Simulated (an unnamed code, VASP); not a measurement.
# TiO2: VASP beside the unnamed code

Aim: how closely do two programs agree when they are given the same cell, functional and k mesh? The cell is taken from a series of runs on this material, whose earlier steps may have relaxed, scaled, displaced or heated it; both programs get it as it stands.

Calculated with the unnamed code; plane waves, with VASP 6.6.1 beside it; PBEsol, DFT+U.

### 1. The structure

The cell holds 96 atoms: 32 Ti and 64 O. Its edges and angles: a = 10.904 Å, b = 10.904 Å, c = 12.987 Å, α = 53.4°, β = 53.4°, γ = 73.1°. It derives from TiO2 (TiO2 (P4_2/mnm)). Nearest the centre at fractional (0.438, 0.688, 0.438): O85 at 0.83 Å, Ti12 at 1.78 Å, Ti29 at 1.78 Å, O50 at 2.24 Å, O60 at 2.24 Å, O46 at 2.25 Å, O83 at 2.66 Å, O89 at 2.66 Å. The cell carries charge −1.

### 2. The unnamed code: single point, PBEsol, DFT+U

The unnamed code runs on its PAW soft_1 files.

With cell and atoms fixed, the geometry can't cause a difference; cores, projectors, grids and the points listed under the comparison can.

The input, input.yaml:

```yaml
crystal:
  lattice:
    - [0.0, 9.18332862, 5.87840906]
    - [9.18332862, 0.0, 5.87840906]
    - [9.18332862, 9.18332862, 0.0]
  atoms:
    - { symbol: Ti, position: [-0.000288, -0.000477, 0.000417] }
    - { symbol: Ti, position: [0.249512, 0.249274, 0.25064] }
[... 1 atom line left out ...]
    - { symbol: Ti, position: [0.374716, 0.374713, 0.375333] }
[... 1 atom line left out ...]
    - { symbol: O, position: [0.250463, 0.249068, 0.402633] }
[... 1 atom line left out ...]
    - { symbol: O, position: [0.250452, 0.24908, 0.097899] }
[... 1 atom line left out ...]
    - { symbol: O, position: [0.277058, 0.472396, 0.125308] }
[... 1 atom line left out ...]
    - { symbol: O, position: [0.472179, 0.278129, 0.124872] }
[... 1 atom line left out ...]
    - { symbol: Ti, position: [0.250038, 0.249864, 0.750079] }
    - { symbol: Ti, position: [0.124876, 0.124507, 0.625201] }
[... 1 atom line left out ...]
    - { symbol: O, position: [0.000295, -0.001099, 0.652817] }
[... 1 atom line left out ...]
    - { symbol: O, position: [-0.0003, -4.0e-06, 0.847685] }
[... 1 atom line left out ...]
    - { symbol: O, position: [0.027206, 0.22185, 0.875508] }
[... 4 atom lines left out ...]
    - { symbol: Ti, position: [0.249392, 0.749349, 0.252047] }
    - { symbol: Ti, position: [0.125171, 0.625225, 0.124827] }
[... 1 atom line left out ...]
    - { symbol: O, position: [-0.000135, 0.499377, 0.152831] }
[... 1 atom line left out ...]
    - { symbol: O, position: [-0.000157, 0.499396, 0.34799] }
[... 7 atom lines left out ...]
    - { symbol: Ti, position: [0.126237, 0.625861, 0.623974] }
[... 2 atom lines left out ...]
    - { symbol: O, position: [0.249741, 0.74949, 0.903054] }
[... 1 atom line left out ...]
    - { symbol: O, position: [0.243263, 0.743312, 0.607598] }
[... 1 atom line left out ...]
    - { symbol: O, position: [0.276997, 0.972324, 0.625439] }
[... 1 atom line left out ...]
    - { symbol: O, position: [0.472364, 0.777028, 0.625259] }
[... 1 atom line left out ...]
    - { symbol: Ti, position: [0.74972, 0.249743, 0.250116] }
[... 2 atom lines left out ...]
    - { symbol: O, position: [0.505977, 0.006412, 0.142929] }
    - { symbol: O, position: [0.749879, 0.249837, 0.402648] }
    - { symbol: O, position: [0.505927, 0.006455, 0.34475] }
    - { symbol: O, position: [0.750653, 0.250893, 0.097424] }
    - { symbol: O, position: [0.527452, 0.22353, 0.376303] }
[... 1 atom line left out ...]
    - { symbol: O, position: [0.723548, 0.027488, 0.37613] }
    - { symbol: O, position: [0.97262, 0.276703, 0.126197] }
[... 1 atom line left out ...]
    - { symbol: Ti, position: [0.749708, 0.249755, 0.750496] }
    - { symbol: Ti, position: [0.62393, 0.124333, 0.625909] }
    - { symbol: Ti, position: [0.874706, 0.374647, 0.875356] }
    - { symbol: O, position: [0.499882, -0.000603, 0.653021] }
[... 1 atom line left out ...]
    - { symbol: O, position: [0.499863, -0.000591, 0.847769] }
[... 2 atom lines left out ...]
    - { symbol: O, position: [0.776727, 0.472667, 0.624394] }
[... 7 atom lines left out ...]
    - { symbol: O, position: [0.749164, 0.7505, 0.40266] }
[... 2 atom lines left out ...]
    - { symbol: O, position: [0.529283, 0.721918, 0.374463] }
    - { symbol: O, position: [0.778171, 0.972391, 0.124759] }
    - { symbol: O, position: [0.723946, 0.527245, 0.374408] }
    - { symbol: O, position: [0.972612, 0.777103, 0.125166] }
    - { symbol: Ti, position: [0.499776, 0.500023, 0.500134] }
    - { symbol: Ti, position: [0.749722, 0.749919, 0.750214] }
    - { symbol: Ti, position: [0.624463, 0.624841, 0.625236] }
    - { symbol: Ti, position: [0.874668, 0.87468, 0.875348] }
    - { symbol: O, position: [0.498913, 0.500281, 0.653063] }
[... 1 atom line left out ...]
    - { symbol: O, position: [0.499986, 0.499714, 0.847774] }
[... 4 atom lines left out ...]
    - { symbol: O, position: [0.971226, 0.777238, 0.625784] }
total_charge: -1
basis:
  ecutwfc: 420
  xc_grid: 2
hamiltonian:
  xc: pbesol
  hubbard:
    sites: [{ species: Ti, l: d, u_eff: 5.0 }]
    projectors: ortho-atomic
  pseudopotentials: { kind: paw, paw: { folder: soft_1 }, xc_functional: pbe }
kpoints:
  mp_grid: { grid: [1, 1, 1] }
magnetization:
  spin_polarized: true
  initial_magnetization: 1
  spin_locking: { lock_magnetization: hard }
scf:
  occupations: { method: fermi_dirac, width: 0.01 }
  max_iter: 120
  lower_state_search: "off"
output:
  forces: true
  eigenvalues: true
  eigenstates: { localisation: true }
checkpoint:
  read: "../B.relax.run"
  write: "../B.x0875.run"
  compress: false
  write_wavefunctions: true
  write_every: 100000
```

Launch:

```console
$ dft run input.yaml --threads 32 --pin off --max-ram 84787MiB --backend cuda --events-out ev --progress --plain --runs-dir out --max-vram 78GiB
```

Numbers of over 12 decimals in the logs are rounded to 6 here.

The program printed:

```text
Warning: checkpoint.read: the run can stay near the saved state's solution: 96 site(s) moved relative to the saved geometry (max |Δs| = 1.625e-3 fractional); the SCF starts from the saved state under `checkpoint.density_extrapolation: transplant`, in force with no word given; its orbitals are not used off its sites. A run without `checkpoint.read` takes nothing of the state. A lower free energy from it at the same po
Engine: dft, aarch64-unknown-linux-gnu
Pseudopotentials: kind: paw
Pseudopotential: Ti, paw, valence charge 12, recommended cutoff 420 eV (normal), soft_1/Ti.paw
Pseudopotential: O, paw, valence charge 6, recommended cutoff 420 eV (normal), soft_1/O.paw
Functional definition: PBEsol
  exchange = pbesol_x
  correlation = pbesol_c
device memory: the entry about to start is reckoned to put 6.8 GiB on a device that reports 144.1 GiB free (of which the cap on the GPU budget leaves the run 78.0 GiB)
GPU FFT provider: cuFFT
GPU libraries: cuBLAS 13.8.1, cuFFT 12.4.0, cuSOLVER 12.3.2
GPU matrix products: emulated (plane waves: as basis.precision tells), large ones in fixed point in workspaces of 1.00 GiB
Crystal: 96 atoms, lattice volume = 991.494 Å³
Basis set: ecut = 420 eV, 19359 PW (Γ), exchange–correlation on 150×150×180 points (8 copies of the dense FFT grid, shifted against one another)
Bands: 481, of which v1, the nominal top of the filled ones, is band 385 counted from 1 (384 counted from 0)
Symmetry: 1 space group operations
Space group: P1 (ITA 1), of the structure as read, at distance tolerance 1.0e-4 Å
Magnetic group: BNS 1.1 (UNI 1), of the structure as read, at distance tolerance 1.0e-4 Å
k-points: 1
Non-local potential: Ti, projectors of the file, l = 0: 3, l = 1: 2, l = 2: 3, l = 3: 1
Non-local potential: O, projectors of the file, l = 0: 2, l = 1: 2, l = 2: 1
PAW form: soft (Blöchl's): semilocal exchange-correlation on the pseudo side does not see the compensation charge
PAW frozen core: Ti, regenerated for the run's functional, and the local potential with it (the file was generated under x = pbe(κ = 0.804, μ = 0.219515), c = pbe(β = 0.066725))
PAW frozen core: O, regenerated for the run's functional, and the local potential with it (the file was generated under x = pbe(κ = 0.804, μ = 0.219515), c = pbe(β = 0.066725))
PAW one-centre angular grid: Ti, 590 points (default); XC on 64 Gauss nodes
PAW one-centre angular grid: O, 110 points (default); XC on 64 Gauss nodes
Initial density: read from a saved state, or passed on in memory by an earlier SCF of this step, an earlier step, the calling program or the single point that the run made first, carried with its atoms to this geometry
Starting moments: Σ|m| = 1 μB on 1 of 96 sites; this step starts from the density that it was given
Initial wavefunctions: pseudopotential atomic-orbital guess
GPU buffer pool allocated for 506250 grid points (all kernels)
GPU transforms: local potential and band sums: pruned to the plane-wave sphere, on 75×75×90
Functional: x = pbesol(κ = 0.804, μ = 0.123457), c = pbesol(β = 0.046)
iter 1 solved again at ethr=1.71e-6 eV; its pass at ethr=3.10e-3 eV (dr2=1.31e-2 eV) is discarded
SCF iter   1: F=—  HF=-115049.912580 eV  |Δ(HF+E_count)|=         —  Δρ=3.88e-4 (↑3.87e-4 ↓3.88e-4)  dr2=1.31e-2  dr2_m=2.17e-5  M=1.000 μB ∫|m|=1.170 μB  Hψ=5790
preconditioner: auto → Resta (q_TF=auto, 2.615 Å⁻¹)  ε∞=8.2  [insulator: Δε(μ)=1.777 eV  Ē_g=9.961 eV  σ=0.010 eV  W_gap=1.00  n_scr=296 (ndim 8)  ℏωp=26.7 eV  f_vac=0.012  D(μ)=0.00/eV (n_scr^D=0)  ε∞_Penn≈8.2]
spin=Collinear: Resta preconditioning applied to the charge; magnetization (m = ρ↑ − ρ↓) channel mixes plain (no charge-response kernel on spin).
SCF iter   2: F=—  HF=-115049.915952 eV  |Δ(HF+E_count)|=   3.37e-3  Δρ=2.52e-4 (↑2.46e-4 ↓2.52e-4)  dr2=5.51e-3  dr2_m=1.62e-5  M=1.000 μB ∫|m|=1.170 μB  Hψ=1431
SCF iter   3: F=—  HF=-115049.906859 eV  |Δ(HF+E_count)|=   9.09e-3  Δρ=8.83e-5 (↑8.83e-5 ↓8.05e-5)  dr2=4.13e-4  dr2_m=6.46e-6  M=1.000 μB ∫|m|=1.171 μB  Hψ=1528
SCF iter   4: F=—  HF=-115049.906751 eV  |Δ(HF+E_count)|=   1.08e-4  Δρ=4.43e-5 (↑4.43e-5 ↓3.93e-5)  dr2=7.71e-5  dr2_m=7.89e-7  M=1.000 μB ∫|m|=1.173 μB  Hψ=1731
SCF iter   5: F=—  HF=-115049.911592 eV  |Δ(HF+E_count)|=   4.84e-3  Δρ=1.41e-5 (↑1.41e-5 ↓1.31e-5)  dr2=7.24e-6  dr2_m=1.78e-7  M=1.000 μB ∫|m|=1.173 μB  Hψ=1730
SCF iter   6: F=—  HF=-115049.911592 eV  |Δ(HF+E_count)|=   2.26e-7  Δρ=5.89e-6 (↑5.89e-6 ↓5.10e-6)  dr2=1.25e-6  dr2_m=2.87e-8  M=1.000 μB ∫|m|=1.174 μB  Hψ=1667
SCF iter   7: F=—  HF=-115049.911592 eV  |Δ(HF+E_count)|=   1.72e-7  Δρ=3.55e-6 (↑3.55e-6 ↓2.89e-6)  dr2=3.47e-7  dr2_m=1.32e-8  M=1.000 μB ∫|m|=1.174 μB  Hψ=1721
iter 8 did not close the SCF: its close was put off for a magnetic moment that had not settled (scf_convergence_deferred on its scf_iter line)
SCF iter   8: F=-115049.911593 eV  HF=-115049.911593 eV  |Δ(HF+E_count)|=   1.13e-7  Δρ=2.41e-6 (↑2.41e-6 ↓1.44e-6)  dr2=8.42e-8  dr2_m=8.55e-9  M=1.000 μB ∫|m|=1.174 μB  Hψ=2781
iter 9 did not close the SCF: its close was put off for a magnetic moment that had not settled (scf_convergence_deferred on its scf_iter line)
SCF iter   9: F=-115049.911593 eV  HF=-115049.911593 eV  |Δ(HF+E_count)|=   1.30e-7  Δρ=2.04e-6 (↑2.04e-6 ↓1.02e-6)  dr2=5.78e-8  dr2_m=7.13e-9  M=1.000 μB ∫|m|=1.174 μB  Hψ=2856
iter 10 did not close the SCF: its close was put off for a magnetic moment that had not settled (scf_convergence_deferred on its scf_iter line)
SCF iter  10: F=-115049.911593 eV  HF=-115049.911593 eV  |Δ(HF+E_count)|=   1.42e-7  Δρ=1.80e-6 (↑1.80e-6 ↓8.68e-7)  dr2=3.43e-8  dr2_m=5.96e-9  M=1.000 μB ∫|m|=1.174 μB  Hψ=2869
iter 11 did not close the SCF: its close was put off for a magnetic moment that had not settled (scf_convergence_deferred on its scf_iter line)
SCF iter  11: F=-115049.911593 eV  HF=-115049.911593 eV  |Δ(HF+E_count)|=   1.25e-7  Δρ=1.72e-6 (↑1.72e-6 ↓8.55e-7)  dr2=3.23e-8  dr2_m=5.14e-9  M=1.000 μB ∫|m|=1.174 μB  Hψ=2856
iter 12 did not close the SCF: its close was put off for a magnetic moment that had not settled (scf_convergence_deferred on its scf_iter line)
SCF iter  12: F=-115049.911593 eV  HF=-115049.911593 eV  |Δ(HF+E_count)|=   3.18e-7  Δρ=1.24e-6 (↑1.24e-6 ↓4.95e-7)  dr2=1.40e-8  dr2_m=3.16e-9  M=1.000 μB ∫|m|=1.174 μB  Hψ=3075
SCF iter  13: F=-115049.911594 eV  HF=-115049.911594 eV  |Δ(HF+E_count)|=   2.64e-7  Δρ=9.53e-7 (↑9.53e-7 ↓6.21e-7)  dr2=1.66e-8  dr2_m=1.25e-9  M=1.000 μB ∫|m|=1.174 μB  Hψ=3539
SCF 1 converged in 13 iterations: F = -115049.911594 eV  dr2 = 1.66e-8
  greatest PAW one-centre occupation: 0.999 electrons in one spin orbital (limit 2), on the Ti atom at site 27 (counted from 0), in its partial waves of l = 0
SCF converged after 13 iterations
Stability checked in part: among states of this total moment the steps that led to this state did not find it unstable. No probe was made; neither looks for a lower state of another moment (fixed_total_moment; see scf.lower_state_search)
Magnetization: 1.0000 μB (385.0000 up, 384.0000 down)
Absolute magnetization: 1.1702 μB (∫|ρ↑−ρ↓|, with the PAW one-centre terms)
Spin contamination: 0.0047 ħ² per cell (⟨S²⟩ above its minimum at these occupations)
Per-site moments (μB) at R_I (Å): [(1.9549867547044964e-5, 0.796729), (-0.000198598, 0.792815), (0.000117806, 0.799705), (3.968261797622658e-6, 0.799279), (-3.180981964359811e-5, 0.800114), (-2.808361062457892e-5, 0.800455), (-2.7610327421836444e-5, 0.800296), (-2.8061781901701735e-5, 0.800451), (-0.000132265
Free energy (F): -115049.911594 eV
Harris-Foulkes:  -115049.911594 eV  (|F-HF|=4.73e-9)
Internal energy: -115049.911594 eV  (E = F + TS)
E sigma→0 (E₀):  -115049.911594 eV
Fermi energy:    11.043284 (↑ 11.047269, ↓ 10.702333) eV
--- Per-component energies (eV) ---
  E_band       = -6273.201266
  E_kinetic    = 19713.011974
  E_local      = -50769.130690  (includes V_loc(G=0)·N_el)
  E_nonlocal   = 5196.646681
  E_hartree    = 19091.252484
  E_xc         = -8260.768530
  E_vxc        = -10509.199801  (∫ρ·V_xc dr)
  E_hubbard    = 124.525378  (on-site DFT+U / exact-exchange correction)
  E_vhub       = 84.218225  (the Hubbard potential's part of the band-sum identity)
  E_paw        = -42503.141663  (= ΣΔE_a)
  E_vpaw       = -8171.300396  (= ΣTr[D̂ρ^β])
  E_aug_tail   = 0.047255  (compensation charges beyond the density's cutoff)
  E_ewald      = -57649.073213
  E_core_change = 6.718731  (= ΣΔE_core)
  E_smearing   = -0.000000  (= −TS)
  E_closure    = 0.000000  (closes the sum)
  E_deformation_potential = -18.952576  (in the stress; not in F)
  Σ components = -115049.911594   (vs F -115049.911594, Δ=0.00e0)
--- Forces (eV/Å), atoms counted from 1 ---
  atom   1  Ti     0.01423216    -0.01439277    -0.02536467
  atom   2  Ti    -0.05546639     0.05530398    -0.03311507
  atom   3  Ti     0.00146884     0.03636799    -0.02337681
  atom   4  Ti    -0.06045244    -0.05960872    -0.07008840
  atom   5  O     -0.00656189    -0.00517701     0.00150901
  atom   6  O      0.02897215     0.01748046     0.01832965
  [... 90 more lines of this table ...]
  max |Σ_I F_I| component: 6.43e-6 eV/Å
--- Band table (eV) ---
  k-point 0 ↑: bands = ["-48.5743", "-48.4853", "-48.4837", "-48.4675", "-48.4662", "-48.4633", "-48.4594", "-48.4592", "-48.4466", "-48.4423", "-48.4356", "-48.4341", "-48.4236", "-48.4232", "-48.422
  k-point 0 ↓: bands = ["-48.5745", "-48.4852", "-48.4835", "-48.4674", "-48.4661", "-48.4632", "-48.4594", "-48.4592", "-48.4468", "-48.4423", "-48.4355", "-48.4341", "-48.4232", "-48.4231", "-48.421
Occupation matrices written to <dir>
```

The job ended after 2.9 s (1 × NVIDIA GB200 (shared by up to 2 runs) with 32 threads of Arm Neoverse V2, shared host; peak memory 1.4 GiB).

[end of part 1 of 2]

[Lines on the potential files, build, host, timing and source positions are cut from VASP's logs without a mark.]

[Logs are printed without paths, hosts, clocks, repeated set-up lines and the standing remarks that a program may print on its own settings, such as how far it seeks lower states.]

[Hosts, paths, dates, database ids (printed as entryN), source tags and the programs' standing remarks are cut or masked in the printed files.]

[VASP runs that did not converge can be left out without a line of their own.]
